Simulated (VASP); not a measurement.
Level of theory: PBEsol GGA, VASP's PBE PAW potentials (set 64) (plane waves; VASP). Each cell was relaxed at this level, without spin-orbit coupling.

Which of these comes out without a gap?
A) PdIn, Pm-3m (221)
B) Al2O3, R-3c (167)
C) Li2Se, Fm-3m (225)
D) CaSe, Fm-3m (225)

A, PdIn, Pm-3m (221). The others have gaps of 1.88 eV (CaSe, Fm-3m (225)), 6.04 eV (Al2O3, R-3c (167)), 2.81 eV (Li2Se, Fm-3m (225)).
